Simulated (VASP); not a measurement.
# YBeO3 (P1) in VASP: a series of runs

Runs on YBeO3. Level: PBE. Tasks: single point.

Program: VASP 6.6.1. These are calculated values, not measurements. Logs are shortened: lines on timing, memory, paths and dates and some standing lists are left out, and cuts for length are marked.

### 1 Starting point

The typed cell holds 10 atoms: a = 3.564 Å, b = 3.621 Å, c = 10.323 Å, α = 89.81°, β = 90.30°, γ = 57.96°.

The cell was built by a generator and needn't be a form met in nature.

### 2 Single point, PBE

File INCAR:

```
SYSTEM = YBeO3
  PREC = Accurate
  ENCUT = 520
  EDIFF = 1E-7
  ISMEAR = -1
  SIGMA = 0.05
  LREAL = .False.
  LASPH = .True.
  NELM = 100
  ALGO = Fast
  ISIF = 2
  LWAVE = .False.
  LCHARG = .False.
  GGA = PE
  NBANDS = 42
```

File KPOINTS:

```
regular mesh
0
Gamma
  5 5 2
  0 0 0
```

File POSCAR:

```
YBeO3
1.0
    1.7122600000      3.1260400000     -0.0095230000
   -1.7691130000      3.1588640000      0.0059710000
   -0.0442930000     -0.0058640000     10.3232900000
Y Be O
2 2 6
Direct
    0.0321017987      0.9742479688      0.9946013791
    0.9851723441      0.0155765504      0.5106341863
    0.3319504886      0.2955229923      0.2575796666
    0.5978191088      0.6487920555      0.7633551023
    0.9273677562      1.0528221337      0.2591468342
    0.9530633919      1.0465904177      0.7380762171
    0.3233137552      0.3263005060      0.1017484326
    0.7199588450      0.6473032816      0.5789872337
    0.3571651171      0.3147403288      0.3987613415
    0.7514939859      0.6408900319      0.8989954484
```

Potentials or basis: VASP PAW PBE potentials, release 64 (Y_sv, Be, O).

Command:

```sh
cat potpaw_PBE.64/Y_sv/POTCAR potpaw_PBE.64/Be/POTCAR potpaw_PBE.64/O/POTCAR > POTCAR
mpirun -np 1 vasp_std > vasp.out
```

OUTCAR:

```text
SYSTEM = YBeO3
   PREC = Accurate
   ENCUT = 520
   EDIFF = 1E-7
   ISMEAR = -1
   LREAL = .False.
   LASPH = .True.
   NELM = 100
   ISIF = 2
   GGA = PE

 ion  position               nearest neighbor table
   1  0.032  0.974  0.995-  10 2.17   7 2.28  10 2.28   7 2.31  10 2.40   7 2.42   6 2.66   5 2.75
                             4 2.95   4 3.16   3 3.34
   2  0.985  0.016  0.511-   8 2.08   8 2.12   9 2.22   8 2.32   6 2.35   9 2.41   9 2.45   5 2.60
                             4 3.19   4 3.27   3 3.27   3 3.27
   3  0.332  0.296  0.258-   9 1.46   7 1.61   5 1.82   5 2.05   2 3.27   2 3.27   1 3.34
   4  0.598  0.649  0.763-  10 1.50   6 1.87   8 1.95   6 1.98   1 2.95   1 3.16   2 3.19   2 3.27

   5  0.927  0.053  0.259-   3 1.82   3 2.05   2 2.60   1 2.75
   6  0.953  0.047  0.738-   4 1.87   4 1.98   2 2.35   1 2.66
   7  0.323  0.326  0.102-   3 1.61   1 2.28   1 2.31   1 2.42
   8  0.720  0.647  0.579-   4 1.95   2 2.08   2 2.12   2 2.32
   9  0.357  0.315  0.399-   3 1.46   2 2.22   2 2.41   2 2.45
  10  0.751  0.641  0.899-   4 1.50   1 2.17   1 2.28   1 2.40

  LATTYP: Found a triclinic cell.
 ALAT       =     3.4815622132
 B/A-ratio  =     1.0399145900
 C/A-ratio  =     2.9651593321
 COS(alpha) =     0.0032501009
 COS(beta)  =     0.0087352202
 COS(gamma) =     0.4968406184

  Lattice vectors:

 A1 = (   3.4813730000,  -0.0328240000,  -0.0154940000)
 A2 = (   1.7691130000,  -3.1588640000,  -0.0059710000)
 A3 = (   0.0442930000,   0.0058640000, -10.3232900000)

Analysis of symmetry for initial positions (statically):
=====================================================================
 Subroutine PRICEL returns:
 Original cell was already a primitive cell.

 Routine SETGRP: Setting up the symmetry group for a
 triclinic supercell.

 Subroutine GETGRP returns: Found  1 space group operations
 (whereof  1 operations were pure point group operations)
 out of a pool of  2 trial point group operations.

The static configuration has the point symmetry C_1 .

Analysis of symmetry for dynamics (positions and initial velocities):
=====================================================================
 Subroutine PRICEL returns:
 Original cell was already a primitive cell.

 Routine SETGRP: Setting up the symmetry group for a
 triclinic supercell.

 Subroutine GETGRP returns: Found  1 space group operations
 (whereof  1 operations were pure point group operations)
 out of a pool of  2 trial point group operations.

The dynamic configuration has the point symmetry C_1 .

 Subroutine INISYM returns: Found  1 space group operations
 (whereof  1 operations are pure point group operations),
 and found     1 'primitive' translations

----------------------------------------------------------------------------------------

                                     Primitive cell

  volume of cell :     112.9255

  direct lattice vectors                    reciprocal lattice vectors
     1.712260000  3.126040000 -0.009523000     0.288773729  0.161724408  0.001330875
    -1.769113000  3.158864000  0.005971000    -0.285772257  0.156525692 -0.001137219
    -0.044293000 -0.005864000 10.323290000     0.000431678  0.000058652  0.096870229

  length of vectors
     3.564274271  3.620527341 10.323386687     0.330978582  0.325833345  0.096871208

  position of ions in fractional coordinates (direct lattice)
     0.032101799  0.974247969  0.994601379
     0.985172344  0.015576550  0.510634186
     0.331950489  0.295522992  0.257579667
     0.597819109  0.648792056  0.763355102
     0.927367756  0.052822134  0.259146834
     0.953063392  0.046590418  0.738076217
     0.323313755  0.326300506  0.101748433
     0.719958845  0.647303282  0.578987234
     0.357165117  0.314740329  0.398761341
     0.751493986  0.640890032  0.898995448

  ion indices of the primitive-cell ions
   primitive index   ion index
                 1           1
                 2           2
                 3           3
                 4           4
                 5           5
                 6           6
                 7           7
                 8           8
                 9           9
                10          10

----------------------------------------------------------------------------------------

 KPOINTS: regular mesh

Automatic generation of k-mesh.
 Grid dimensions read from file:
 generate k-points for:    5    5    2

 Generating k-lattice:

  Cartesian coordinates                     Fractional coordinates (reciprocal lattice)
     0.057754746  0.032344882  0.000266175     0.200000000 -0.000000000 -0.000000000
    -0.057154451  0.031305138 -0.000227444     0.000000000  0.200000000 -0.000000000
     0.000215839  0.000029326  0.048435114     0.000000000  0.000000000  0.500000000

  Length of vectors
     0.066195716  0.065166669  0.048435604

  Shift w.r.t. Gamma in fractional coordinates (k-lattice)
     0.000000000  0.000000000  0.000000000

 Subroutine IBZKPT returns following result:
 ===========================================

 Found     26 irreducible k-points:

 Following reciprocal coordinates:
            Coordinates               Weight
  0.000000  0.000000  0.000000      1.000000
  0.200000 -0.000000  0.000000      2.000000
  0.400000 -0.000000  0.000000      2.000000
  0.000000  0.200000  0.000000      2.000000
  0.200000  0.200000  0.000000      2.000000
  0.400000  0.200000  0.000000      2.000000
[... 16 lines left out ...]
  0.200000  0.400000  0.500000      2.000000
  0.400000  0.400000  0.500000      2.000000
 [... further k-points ...]
   k-points           NKPTS =     26   k-points in BZ     NKDIM =     26   number of bands    NBANDS=     42
   number of dos      NEDOS =    301   number of ions     NIONS =     10
   total plane-waves  NPLWV =  62720
   dimension x,y,z NGX =    28 NGY =   28 NGZ =   80
   dimension x,y,z NGXF=    56 NGYF=   56 NGZF=  160
   ions per type =               2   2   6
   NGX,Y,Z   is equivalent  to a cutoff of  13.06, 12.86, 12.88 a.u.
   NGXF,Y,Z  is equivalent  to a cutoff of  26.12, 25.71, 25.77 a.u.
 SYSTEM =  YBeO3
   PREC   = accura    normal or accurate (medium, high low for compatibility)
   ISTART =      0    job   : 0-new  1-cont  2-samecut
   ICHARG =      2    charge: 1-file 2-atom 10-const
   ISPIN  =      1    spin polarized calculation?
   LNONCOLLINEAR =      F non collinear calculations
   LSORBIT =      F    spin-orbit coupling
   LASPH  =      T    aspherical Exc in radial PAW
   ENCUT  =  520.0 eV  38.22 Ry    6.18 a.u.   6.63  6.73 19.19*2*pi/ulx,y,z
   NELM   =    100;   NELMIN=  2; NELMDL= -5     # of ELM steps
   EDIFF  = 0.1E-06   stopping-criterion for ELM
   LREAL  =      F    real-space projection
   EDIFFG = 0.1E-05   stopping-criterion for IOM
   NSW    =      0    number of steps for IOM
   IBRION =     -1    ionic relax: 0-MD 1-quasi-New 2-CG
   NFREE  =      0    steps in history (QN), initial steepest desc. (CG)
   ISIF   =      2    stress and relaxation
   ISYM   =      2    0-nonsym 1-usesym 2-fastsym
   POTIM  = 0.5000    time-step for ionic-motion
   TEBEG  =    0.0;   TEEND  =   0.0 temperature during run
   PSTRESS=    0.0 pullay stress
   NELECT =      62.0000    total number of electrons
   NUPDOWN=      -1.0000    fix difference up-down
   EMIN   =  10.00;   EMAX   =-10.00  energy-range for DOS
   EFERMI =   0.00;   METHOD = LEGACY
   ISMEAR =    -1;   SIGMA  =   0.05  broadening in eV -4-tet -1-fermi 0-gaus
   EFERMI_NEDOS =   21; number of points for ismear=-14 and -15
   IALGO  =     68    algorithm
   IMIX   =      4    mixing-type and parameters
     AMIX     =   0.40;   BMIX     =  1.00
     AMIX_MAG =   1.60;   BMIX_MAG =  1.00
  volume/ion in A,a.u.               =      11.29        76.21
  Fermi-wavevector in a.u.,A,eV,Ry     =   1.340525  2.533224 24.449753  1.797006
  Thomas-Fermi vector in A             =   2.468831
   LORBIT       =      0    0 simple, 1 ext, 2 COOP (PROOUT), +10 PAW based schemes
   GGA     = PE    functional components
   LHFCALC =     F    Hartree Fock is set to
   AEXX    =    0.0000 exact exchange contribution
   IVDW    =     0    specifies the selected vdW correction
   LEPSILON=     F    determine dielectric tensor
   LRPA    =     F    only Hartree local field effects (RPA)
 non-spin polarized calculation
 RMM-DIIS sequential band-by-band and
  energy-cutoff  :      520.00
  volume of cell :      112.93
 maximum number of plane-waves:      3063
   NGX = 13   NGY = 13   NGZ = 39

 number of electron      62.0000002 magnetization

 Free energy of the ion-electron system (eV)
  ---------------------------------------------------
  ext. energy  EPLUGINS =         0.00000000
  ---------------------------------------------------
  free energy    TOTEN  =       -73.76774573 eV

  energy without entropy =      -73.68713183  energy(sigma->0) =      -73.72743878

 E-fermi :   2.1778     XC(G=0): -10.5191

 val. band max:        2.1753240758   @ k =  -0.4000   0.2000  -0.0000
 cond. band min:       2.1970073899   @ k =   0.0000   0.2000   0.0000
 fundamental gap:      0.0216833141
 Fermi energy:         2.1777640162

 k-point     1 :       0.0000    0.0000    0.0000
  band No.  band energies     occupation
      1     -38.1388      2.00000
      2     -37.1851      2.00000
      3     -18.6860      2.00000
      4     -18.0090      2.00000
      5     -17.9624      2.00000
      6     -17.9573      2.00000
[... 34 lines left out ...]
     41      10.7404      0.00000
     42      10.9139      0.00000

 k-point     2 :       0.2000   -0.0000    0.0000
  band No.  band energies     occupation
      1     -38.1142      2.00000
      2     -37.1563      2.00000
      3     -18.6195      2.00000
      4     -18.3371      2.00000
      5     -18.0170      2.00000
      6     -17.8750      2.00000
[... 979 lines left out ...]
     41      10.8113      0.00000
     42      11.5498      0.00000

 k-point    24 :       0.4000    0.4000    0.5000
  band No.  band energies     occupation
      1     -38.0821      2.00000
      2     -37.1178      2.00000
      3     -19.1606      2.00000
      4     -18.7250      2.00000
      5     -18.2385      2.00000
      6     -18.0798      2.00000
[... 34 lines left out ...]
     41      10.9489      0.00000
     42      11.7304      0.00000

 [... further k-points ...]

------------------------ aborting loop because EDIFF is reached ----------------------------------------

  FORCE on cell =-STRESS in cart. coord.  units (eV):
  Direction    XX          YY          ZZ          XY          YZ          ZX
  --------------------------------------------------------------------------------------
  -------------------------------------------------------------------------------------
  Total        2.4668048      5.6872411      3.1948084     -2.9046077      2.4721803      1.2016903
  in kB       34.9988294     80.6901241     45.3276869    -41.2103430     35.0750965     17.0494866
  external PRESSURE =      53.6722135 kB  Pullay stress =       0.0000000 kB

 VOLUME and BASIS-vectors are now :
 -----------------------------------------------------------------------------
  energy-cutoff  :      520.00
  volume of cell :      112.93
      direct lattice vectors                 reciprocal lattice vectors
     1.712260000  3.126040000 -0.009523000     0.288773729  0.161724408  0.001330875
    -1.769113000  3.158864000  0.005971000    -0.285772257  0.156525692 -0.001137219
    -0.044293000 -0.005864000 10.323290000     0.000431678  0.000058652  0.096870229

 POSITION                                       TOTAL-FORCE (eV/Angst)
 -----------------------------------------------------------------------------------
     -1.71264      3.17204     10.27307        -0.285158      0.382194      0.754831
      1.63670      3.12590      5.26214         1.625114      0.420300     -0.419409
      0.03416      1.96970      2.65767         0.359367     -0.061985     -2.193264
     -0.15798      3.91378      7.87852         0.423232     -0.227452     -2.550096
      1.48297      3.06433      2.66673         0.278534      0.380234     -0.049967
      1.51678      3.12216      7.61058         0.853383      0.662037      0.721947
     -0.02817      2.04083      1.04925         0.131552      0.163943     -0.565960
      0.06196      4.29197      5.97406        -1.523097     -0.608952      1.538914
      0.03709      2.10840      4.11501        -0.704682     -0.044006      1.620818
      0.11313      4.36841      9.27726        -1.158245     -1.066312      1.142186
 -----------------------------------------------------------------------------------
    total drift:                               -0.000764     -0.000484      0.000815

  FREE ENERGIE OF THE ION-ELECTRON SYSTEM (eV)
  ---------------------------------------------------
  free  energy   TOTEN  =       -73.7677457321 eV

  energy  without entropy=      -73.6871318348  energy(sigma->0) =      -73.72743878
```

Wall time 3.1 min (1 thread of Intel Xeon Platinum 8488C (Sapphire Rapids), shared host); peak memory 0.31 GiB.

Results:

```
Free energy            : -73.7677 eV
Pressure               : 5.4 GPa
Largest force          : 2.595 eV/Å
Band gap on the k mesh : none (metal or under the smearing width)
```

Forces in eV/Å, atoms in the order of the input:
```
Y   -0.285  0.382  0.755
Y    1.625  0.420 -0.419
Be   0.359 -0.062 -2.193
Be   0.423 -0.227 -2.550
O    0.279  0.380 -0.050
O    0.853  0.662  0.722
O    0.132  0.164 -0.566
O   -1.523 -0.609  1.539
O   -0.705 -0.044  1.621
O   -1.158 -1.066  1.142
```

Stress tensor (GPa, compression positive):
```
 3.50 -4.12  1.70
-4.12  8.07  3.51
 1.70  3.51  4.53
```

Levels at points of the mesh, in eV from the Fermi level:
```csv
k point,band 28,band 29,band 30,band 31,band 32,band 33,band 34,band 35
"(0.00, 0.00, 0.00)",-0.86,-0.67,-0.29,-0.21,-0.08,4.90,5.36,5.85
"(0.00, 0.00, 0.50)",-0.62,-0.60,-0.49,-0.26,-0.14,4.98,5.48,5.83
```

Caveat: the k mesh is coarse (spacing up to 0.42 Å⁻¹), so the values aren't converged; forces of over 1 eV/Å show positions far from the minimum, so gaps and moduli don't describe the material at rest.

### 3 Single point, PBE

File INCAR:

```
  ALGO = Fast
  EDIFF = 1E-6
  ENCUT = 520
  GGA = PE
  ISIF = 2
  ISMEAR = -1
  LASPH = True
  LCHARG = False
  LREAL = False
  LWAVE = False
  NBANDS = 42
  NELM = 100
  PREC = Accurate
  SIGMA = 0.05
```

File KPOINTS:

```
k-points
0
Gamma
  5 5 2
```

File POSCAR:

```
YBeO3
1.0
    1.7122600000      3.1260400000     -0.0095230000
   -1.7691130000      3.1588640000      0.0059710000
   -0.0442930000     -0.0058640000     10.3232900000
Y Be O
2 2 6
Direct
    0.0406975836      0.9633940914      0.9933811931
    0.9794012275      0.0126975938      0.5181420865
    0.4013107287      0.1911182112      0.2600319777
    0.6185546200      0.5435813509      0.7353419086
    0.8755129940      1.1486026950      0.2614841977
    0.9837639746      1.0641072937      0.7443310805
    0.3104616819      0.3407918837      0.0939373648
    0.6707104270      0.7257054400      0.6058001847
    0.3474051528      0.3450498939      0.3913867620
    0.7223622600      0.6412574604      0.8878625039
```

Potentials or basis: VASP PAW PBE potentials, release 64 (Y_sv, Be, O).

Command:

```sh
cat potpaw_PBE.64/Y_sv/POTCAR potpaw_PBE.64/Be/POTCAR potpaw_PBE.64/O/POTCAR > POTCAR
mpirun -np 1 vasp_std > vasp.out
```

Wall time 3.1 min (1 thread of Intel Xeon Platinum 8488C (Sapphire Rapids), shared host); peak memory 0.32 GiB.

It converged, with:

```yaml
Free_energy: -73.4176 eV
Pressure: 5.8 GPa
Largest_force: 4.123 eV/Å
Band_gap_on_the_k_mesh: none (metal or under the smearing width)
```

Forces in eV/Å, atoms in the order of the input:
```
Y   -0.670  0.166 -0.841
Y    0.228  1.359 -1.128
Be  -0.605 -0.033 -3.280
Be  -0.999  1.656  2.413
O    1.105  0.884 -0.331
O    1.546 -1.102 -0.220
O    1.054 -0.549  0.514
O    0.344 -1.649 -1.571
O   -1.075 -0.040  3.981
O   -0.929 -0.693  0.462
```

Stress tensor (GPa, compression positive):
```
 8.16 -1.58  0.67
-1.58  6.65 -0.19
 0.67 -0.19  2.61
```

Levels at points of the mesh, in eV from the Fermi level:
| k point | band 28 | band 29 | band 30 | band 31 | band 32 | band 33 | band 34 | band 35 |
| --- | --- | --- | --- | --- | --- | --- | --- | --- |
| (0.00, 0.00, 0.00) | -0.91 | -0.68 | -0.48 | -0.31 | -0.08 | 4.59 | 5.26 | 5.61 |
| (0.00, 0.00, 0.50) | -0.71 | -0.68 | -0.54 | -0.35 | -0.23 | 4.67 | 5.37 | 5.57 |

Caveat: the k mesh is coarse (spacing up to 0.42 Å⁻¹), so the values aren't converged; forces of over 1 eV/Å show positions far from the minimum, so gaps and moduli don't describe the material at rest.

(Continued in part 2 of 2.)
